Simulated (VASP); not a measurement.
VASP runs on NaBi (space group P4/mmm) share one base input (PBEsol GGA, plane waves, VASP's PBE PAW potentials (set 64)) and change the settings named in each case.

INCAR:
```
LWAVE  =  .FALSE.
LASPH  =  .TRUE.   ! aspherical one-centre terms
LREAL  =  .FALSE.   ! projection in real space or not
LCHARG  =  .FALSE.
ISIF  =  2   ! forces and stress, cell fixed
LMAXMIX  =  4   ! l cut-off of mixed one-centre charges
SIGMA  =  0.1
ENCUT  =  300   ! plane-wave cut-off (eV)
ALGO  =  Normal
NELM  =  100
EDIFF  =  1E-6   ! SCF stop (eV)
SYSTEM  =  NaBi
PREC  =  Accurate
GGA  =  PS   ! PBEsol
ISMEAR  =  -1
```

**KPOINTS**
```
kpoints
0
Gamma
 10 10 7
0 0 0
```

File POSCAR:
```
NaBi
1
    3.4052000000     0.0000000000     0.0000000000
    0.0000000000     3.4052000000     0.0000000000
    0.0000000000     0.0000000000     4.8671400000
Na Bi
1 1
Direct
  0.5000000000   0.5000000000   0.5000000000
  0.0000000000   0.0000000000   0.0000000000
```

POTCAR, in this order: Na_pv Bi_d (PBE.64 set). Program: vasp_std.

| change | E (eV/atom) | P (GPa) | −TS (eV) |
|---|---|---|---|
| base run | -3.1671 | -0.66 | -0.0269 |
| GGA removed, POTCAR Na_pv Bi_d (LDA.64 set) | -3.3434 | -2.03 | -0.0269 |
| GGA_COMPAT = .FALSE., LNONCOLLINEAR = .TRUE., LSORBIT = .TRUE., MAGMOM = 0.0 0.0 0.0 0.0 0.0 0.0, program vasp_ncl | -3.5828 | -0.14 | -0.0239 |
| KPOINTS 5×5×3 Γ-centred mesh | -3.0685 | -0.01 | -0.0465 |
 Energies of different potentials or functionals have different zeros. At this cut-off the stress carries a Pulay error, which pulls relaxed volumes low.

The structure comes from a computed database's NaBi entry (P4/mmm); how it stands against other phases isn't given here. The cell was not relaxed at this level.
